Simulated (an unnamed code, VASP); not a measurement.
# AlCl in VASP and in the unnamed code

```
Al Cl
1.0
     0.00000    2.84863    2.84863
     2.84863    0.00000    2.84863
     2.84863    2.84863    0.00000
Al Cl
1 1
Direct
  0.50000 0.50000 0.50000
  0.00000 0.00000 0.00000
```

The cell was built by a generator and needn't be a form met in nature.

Alike in both runs: task single point; functional HSE(alpha, omega); k mesh 4 × 4 × 4; occupations fermi-dirac, width 0.05 eV; no spin polarisation.

```csv
,VASP,unnamed code
version,VASP 6.6.1,unnamed code
potentials or method,"VASP PAW PBE potentials, release 64 (Al, Cl)",unnamed-code PAW
plane-wave cutoff (eV),520,420
valence electrons in the cell,10,10
```

```tsv
	VASP	unnamed code	unnamed code less VASP
gap on the k mesh at the Fermi level (eV)	0.46	0.47	+0.006
least direct gap on the mesh (eV)	0.46	0.47	+0.006
pressure (GPa)	4.4	4.5	+0.04
```

Caveats: the k mesh is coarse (spacing up to 0.48 Å⁻¹), so the values aren't converged, least of all with exact exchange; the PAW data sets were made with another functional, which shifts forces and pressure a little (VASP); the PAW data sets come from PBE, with cores solved anew for the run's functional, which leaves a small shift of forces and pressure (unnamed code); the thresholds are loose for stress (unnamed code). A k mesh can miss the band edges.

Cost of the runs:

- unnamed code: 8.7 s of wall time on 1 NVIDIA H100 GPU, with 2 threads of an AMD EPYC 7R13 (Zen 3).

Each time is that of a single run on a shared host, so it is rough. A run may also have computed things that aren't shown. The unnamed code was a development build. These times show the scale of the cost.
